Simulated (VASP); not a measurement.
Input of a VASP 6.6.1 run:

The input POSCAR:

```
Li16SO7
1.0
    0.0000000000      4.6100000000      4.6100000000
    4.6100000000      0.0000000000      4.6100000000
    4.6100000000      4.6100000000      0.0000000000
Li S O
16 1 7
Direct
    0.1356771976      0.1356771976      0.1356771976
    0.1356771976      0.1356771976      0.5929684071
    0.1356771976      0.5929684071      0.1356771976
    0.1327988208      0.6224003931      0.6224003931
    0.5929684071      0.1356771976      0.1356771976
    0.6224003931      0.1327988208      0.6224003931
    0.6224003931      0.6224003931      0.1327988208
    0.6224003931      0.6224003931      0.6224003931
    0.3775996069      0.3775996069      0.3775996069
    0.3775996069      0.3775996069      0.8672011792
    0.3775996069      0.8672011792      0.3775996069
    0.4070315929      0.8643228024      0.8643228024
    0.8672011792      0.3775996069      0.3775996069
    0.8643228024      0.4070315929      0.8643228024
    0.8643228024      0.8643228024      0.4070315929
    0.8643228024      0.8643228024      0.8643228024
    0.0000000000      0.0000000000      0.0000000000
    0.0000000000      0.0000000000      0.5000000000
    0.0000000000      0.5000000000      0.0000000000
    0.0000000000      0.5000000000      0.5000000000
    0.5000000000      0.0000000000      0.0000000000
    0.5000000000      0.0000000000      0.5000000000
    0.5000000000      0.5000000000      0.0000000000
    0.5000000000      0.5000000000      0.5000000000
```

Contents of INCAR.step1:

```
PREC = Accurate
ENCUT = 520
ISMEAR = -1
SIGMA = 0.01
LREAL = Auto
LASPH = True
NELM = 100
NBANDS = 66
GGA = PE
ALGO = Normal
EDIFF = 1E-4
LWAVE = True
LCHARG = False
```

Contents of INCAR.step2:

```
PREC = Accurate
ENCUT = 520
EDIFF = 1E-8
ISMEAR = -1
SIGMA = 0.01
LREAL = Auto
LASPH = True
NELM = 100
ALGO = Normal
ISIF = 2
LWAVE = False
LCHARG = False
METAGGA = R2SCAN
LMIXTAU = True
LEFG = True
NBANDS = 66
ISTART = 1
```

KPOINTS

```
regular mesh
0
Gamma
  4 4 4
```

Potentials or basis: VASP PAW PBE potentials, release 64 (Li_sv, S, O).

The run is started by

```sh
$ cat potpaw_PBE.64/Li_sv/POTCAR potpaw_PBE.64/S/POTCAR potpaw_PBE.64/O/POTCAR > POTCAR
$ cp INCAR.step1 INCAR
$ mpirun -np 1 vasp_std > vasp.out
$ cp INCAR.step2 INCAR
$ mpirun -np 1 vasp_std > vasp.out
```

**Question.** Estimate the band gap on the k mesh.

**Answer.** 4.53 eV, direct.

**Question.** What does it give for the largest force?

**Answer.** 0.009 eV/Å.

Forces in eV/Å, atoms in the order of the input:
```
Li   0.005  0.005  0.005
Li  -0.005 -0.005  0.005
Li  -0.005  0.005 -0.005
Li   0.005 -0.005 -0.005
Li   0.005 -0.005 -0.005
Li  -0.005  0.005 -0.005
Li  -0.005 -0.005  0.005
Li   0.005  0.005  0.005
Li  -0.005 -0.005 -0.005
Li   0.005  0.005 -0.005
Li   0.005 -0.005  0.005
Li  -0.005  0.005  0.005
Li  -0.005  0.005  0.005
Li   0.005 -0.005  0.005
Li   0.005  0.005 -0.005
Li  -0.005 -0.005 -0.005
S    0.000  0.000  0.000
O    0.000  0.000  0.000
O    0.000  0.000  0.000
O    0.000  0.000  0.000
O    0.000  0.000  0.000
O    0.000  0.000  0.000
O    0.000  0.000  0.000
O    0.000  0.000  0.000
```

Caveat: the PAW data sets were made with another functional, which shifts forces and pressure a little. r2SCAN opens gaps a little over a GGA but as a rule still falls short of measured ones.

The VASP run behind this (24 atoms in its input) needed 13 min on one MPI rank of Intel Xeon Platinum 8488C (Sapphire Rapids). The host was shared with other jobs.
